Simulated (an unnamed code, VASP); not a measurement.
# TiSe2: VASP beside the unnamed code, part 2 of 2

Wanted: the spread between two codes on one cell, functional and k mesh. Of the first pair: The structure shown is the start of the unnamed-code relaxation below; VASP solves that cell, so the two are compared at the walk's first step.

VASP 6.6.1 and the unnamed code.

So far: Starting point; the unnamed code: relaxation, PBE; VASP: single point, PBE, start cell, pair 1.

### Step 3. VASP: single point, PBE, start cell, pair 1 (continued)

Level of this step: PBE, no spin polarisation; plane waves and PAW (Ti_sv, Se) (VASP).

Numbers of over 12 decimals in the logs are rounded to 6 here.

From OUTCAR (step 3):

```text
ion  position               nearest neighbor table
   1  0.000  0.000  0.319-   2 2.51   2 2.51   3 2.51   3 2.51   2 2.51   3 2.51
   2  0.333  0.667  0.369-   1 2.51   1 2.51   1 2.51
   3  0.667  0.333  0.269-   1 2.51   1 2.51   1 2.51

  LATTYP: Found a hexagonal cell.
 ALAT       =     3.5140000000
 C/A-ratio  =     8.4551485487

 Subroutine GETGRP returns: Found 12 space group operations
 (whereof  6 operations were pure point group operations)

The static configuration has the point symmetry C_3v.
 The point group associated with its full space group is D_3d.

 Found     12 irreducible k-points:

   k-points           NKPTS =     12   k-points in BZ     NKDIM =     12   number of bands    NBANDS=     18

   dimension x,y,z NGX =    24 NGY =   24 NGZ =  196
   dimension x,y,z NGXF=    48 NGYF=   48 NGZF=  392

   ENCUT  =  400.0 eV  29.40 Ry    5.42 a.u.   5.73  5.73 48.45*2*pi/ulx,y,z

   NELECT =      24.0000    total number of electrons

 k-points in reciprocal lattice and weights: Automatic mesh
   0.00000000  0.00000000  0.00000000       0.012
   0.11111111 -0.00000000  0.00000000       0.074
   0.22222222  0.00000000  0.00000000       0.074
   0.33333333 -0.00000000  0.00000000       0.074
   0.44444444  0.00000000  0.00000000       0.074
   0.11111111  0.11111111  0.00000000       0.074
   0.22222222  0.11111111  0.00000000       0.148
   0.33333333  0.11111111  0.00000000       0.148
   0.44444444  0.11111111  0.00000000       0.074
   0.22222222  0.22222222  0.00000000       0.074
   0.33333333  0.22222222  0.00000000       0.148
   0.33333333  0.33333333  0.00000000       0.025

 dipolmoment           0.000000      0.000000      0.000000 electrons x Angstroem

 average (electrostatic) potential at core
       1 -84.9185       2 -61.2088       3 -61.2088

 E-fermi :  -3.2241

 k-point     1 :       0.0000    0.0000    0.0000
  band No.  band energies     occupation
    ...
      6     -16.0049      2.00000
      7      -7.8684      2.00000
      8      -5.7368      2.00000
      9      -5.7368      2.00000
     10      -4.5764      2.00000
     11      -2.8452      0.00000
     12      -2.8452      0.00000
     13      -2.8036      0.00000
     14      -2.8036      0.00000
     15      -2.3002      0.00000
    ...

 k-point     2 :       0.1111   -0.0000    0.0000
  band No.  band energies     occupation
    ...
      8      -6.2010      2.00000
      9      -5.6934      2.00000
     10      -4.2302      2.00000
     11      -4.0913      2.00000
     12      -3.5715      2.00000
     13      -2.6642      0.00000
     14      -2.1438      0.00000
     15      -1.9449      0.00000
     16      -0.1164      0.00000
     17       0.3872      0.00000
    ...

 k-point     3 :       0.2222    0.0000    0.0000
  band No.  band energies     occupation
    ...
      8      -6.8833      2.00000
      9      -5.7197      2.00000
     10      -5.6205      2.00000
     11      -4.1583      2.00000
     12      -4.0859      2.00000
     13      -2.8703      0.00000
     14      -1.7906      0.00000
     15      -1.6610      0.00000
     16      -0.5746      0.00000
     17       0.2266      0.00000
    ...

  Total        1.7667201      1.7667198      2.6797414      0.0000000     -0.0000000      0.0000000
  in kB        8.9088413      8.9088398     13.5128315      0.0000000     -0.0000000      0.0000000
  external PRESSURE =      10.4435042 kB  Pullay stress =       0.0000000 kB

  energy-cutoff  :      400.00
  volume of cell :      317.73
      direct lattice vectors                 reciprocal lattice vectors
     3.514000000  0.000000000  0.000000000     0.284575982  0.164300034  0.000000000
    -1.757000000  3.043213000  0.000000000     0.000000000  0.328600068  0.000000000
     0.000000000  0.000000000 29.711392000     0.000000000  0.000000000  0.033657124

 POSITION                                       TOTAL-FORCE (eV/Angst)
 -----------------------------------------------------------------------------------
      0.00000      0.00000      9.47785        -0.000000      0.000000     -0.000000
      0.00000      2.02881     10.95570        -0.000000      0.000000      0.939819
      1.75700      1.01440      8.00000         0.000000      0.000000     -0.939819
 -----------------------------------------------------------------------------------
    total drift:                                0.000000      0.000000     -0.000019

  FREE ENERGIE OF THE ION-ELECTRON SYSTEM (eV)
  ---------------------------------------------------
  free  energy   TOTEN  =       -18.1171379515 eV

  energy  without entropy=      -18.1152235357  energy(sigma->0) =      -18.11618074

 vacuum level on the upper side and lower side of the slab         2.057         2.057

 total charge
# of ion       s       p       d       tot
------------------------------------------
    1        2.188   6.182   1.860  10.229
    2        1.471   2.393   0.036   3.899
    3        1.471   2.393   0.036   3.899
--------------------------------------------------
tot          5.129  10.969   1.931  18.028

[... 3 further parts left out ...]
```

This run has no spin polarisation, so a moment on Ti, if there is one, isn't seen.

### Step 4. Side by side

Known differences besides the potentials themselves: the unnamed code cuts the interaction across the vacuum, VASP repeats the sheet with a dipole correction (LDIPOL); the data sets hold 44 valence electrons in the unnamed code (on its default PAW (the set named soft_2) files) and 24 in VASP; the cutoff is 420 eV in the unnamed code and 400 eV in VASP. Total energies have different zeros and are not compared.

Forces (eV/Å; atoms numbered as in POSCAR):

| atom | unnamed code x, y, z | VASP x, y, z |
| --- | --- | --- |
| Ti1 | 0.000, 0.000, 0.000 | 0.000, 0.000, 0.000 |
| Se2 | 0.000, 0.000, 0.914 | 0.000, 0.000, 0.940 |
| Se3 | 0.000, 0.000, -0.914 | 0.000, 0.000, -0.940 |

The forces differ by 12 meV/Å r.m.s., which is 2.7 % of the r.m.s. force of 0.443 eV/Å (both taken over all components). Where the cell holds vacuum, a pressure given here is an average over it and none of the material.

### Step 5. The unnamed code: relaxation, PBE

This run makes the geometry at which the two programs are then compared.

The structure compared here is the end of the unnamed-code relaxation.

This is the run of step 2 again, met here at its other cell.

### Step 6. VASP: single point, PBE, relaxed cell, pair 2

The same cell, functional, mesh and smearing now go to VASP, with its own data sets.

Contents of INCAR:

```
SYSTEM = TiSe2
PREC = Accurate
ENCUT = 400
EDIFF = 1E-06
NELM = 120
ISMEAR = -1
SIGMA = 0.02
LREAL = .FALSE.
ALGO = Normal
GGA = PE
NBANDS = 18
LASPH = .TRUE.
LORBIT = 11
LWAVE = .FALSE.
LCHARG = .FALSE.
ISIF = 2
LDIPOL = .TRUE.
IDIPOL = 3
DIPOL = 0.5 0.5 0.319
LVHAR = .TRUE.
GGA_COMPAT = .FALSE.
NELMDL = -8
```

Contents of POSCAR:

```
TiSe2
1.0
    3.5406295914      0.0000000000      0.0000000000
   -1.7703147957      3.0662751715      0.0000000000
    0.0000000000      0.0000000000     29.7113919367
Ti Se
1 2
Direct
    0.0000000000      0.0000000000      0.3189971040
    0.3333333333      0.6666666667      0.3710382025
    0.6666666667      0.3333333333      0.2669560056
```

Contents of KPOINTS:

```
Automatic mesh
0
Gamma
9 9 1
0 0 0
```

Potentials, in the order of the species: Ti_sv and Se (PBE family, release 64).

Launch:

```bash
mpirun -np 1 vasp_std
```

The program printed:

```text
[... set-up lines as in an earlier step ...]
 entering main loop
       N       E                     dE             d eps       ncg     rms          rms(c)
DAV:   1     0.154306672453E+03    0.15431E+03   -0.96422E+03   544   0.822E+02
DAV:   2     0.112433982747E+01   -0.15318E+03   -0.15020E+03   602   0.226E+02
DAV:   3    -0.203572791317E+02   -0.21482E+02   -0.21391E+02   738   0.776E+01
DAV:   4    -0.213268510683E+02   -0.96957E+00   -0.96750E+00   630   0.154E+01
[...]
DAV:  25    -0.181961781020E+02   -0.43458E-05   -0.16658E-07   382   0.140E-03    0.658E-04
DAV:  26    -0.181961809998E+02   -0.28978E-05   -0.11638E-07   362   0.129E-03    0.269E-04
DAV:  27    -0.181961813816E+02   -0.38174E-06   -0.94476E-09   284   0.750E-04
   1 F= -.18196181E+02 E0= -.18195229E+02  d E =-.190541E-02
```

Hardware: 1 MPI rank of Intel Xeon Platinum 8375C at 2.90GHz (Ice Lake), shared host.

Parts of OUTCAR (step 6):

```text
  Total       -0.0016157     -0.0016157      0.0077174     -0.0000000      0.0000000      0.0000000
  in kB       -0.0080253     -0.0080253      0.0383326     -0.0000000      0.0000000      0.0000000
  external PRESSURE =       0.0074273 kB  Pullay stress =       0.0000000 kB

 POSITION                                       TOTAL-FORCE (eV/Angst)
 -----------------------------------------------------------------------------------
      0.00000      0.00000      9.47785         0.000000      0.000000      0.000000
     -0.00000      2.04418     11.02406         0.000000     -0.000000      0.032425
      1.77031      1.02209      7.93163        -0.000000      0.000000     -0.032425
 -----------------------------------------------------------------------------------
    total drift:                                0.000000      0.000000     -0.000005

  FREE ENERGIE OF THE ION-ELECTRON SYSTEM (eV)
  ---------------------------------------------------
  free  energy   TOTEN  =       -18.1961813816 eV

  energy  without entropy=      -18.1942759755  energy(sigma->0) =      -18.19522868

[... 1 part as in an earlier step ...]

[... 2 further parts left out ...]
[key lines of the parts left out:]
E-fermi :  -3.3230
```

### Step 7. Side by side

What differs besides the data sets and the points named for the pairs above, as far as they apply: the data sets hold 44 valence electrons in the unnamed code (on its default PAW (the set named soft_2) files) and 24 in VASP. Total energies have different zeros and are not compared.

The largest component of a force difference here is 23 meV/Å. Where the cell holds vacuum, a pressure given here is an average over it and none of the material.

### Step 8. Results

```json
{
  "r.m.s. force difference (single point, PBE, start cell, pair 1)": "2.7 % of the r.m.s. force",
  "r.m.s. force difference (single point, PBE, relaxed cell, pair 2)": "11 meV/Å"
}
```

**Reading.** The r.m.s. force difference is 2.7 % of the r.m.s. force (single point, PBE, start cell, pair 1), within the 3 % picked in this series as the mark of a large difference. The data sets hold unlike numbers of valence electrons (44 in the unnamed code and 24 in VASP), so part of the differences may come from the potentials. How closely two codes agree says nothing of how well the functional describes the real material.

[Lines on the potential files, build, host, timing and source positions are cut from VASP's logs without a mark.]

[Logs are printed without paths, hosts, clocks, repeated set-up lines and the standing remarks that a program may print on its own settings, such as how far it seeks lower states.]

[Hosts, paths, dates, database ids (printed as entryN), source tags and the programs' standing remarks are cut or masked in the printed files.]

[VASP runs that did not converge can be left out without a line of their own.]
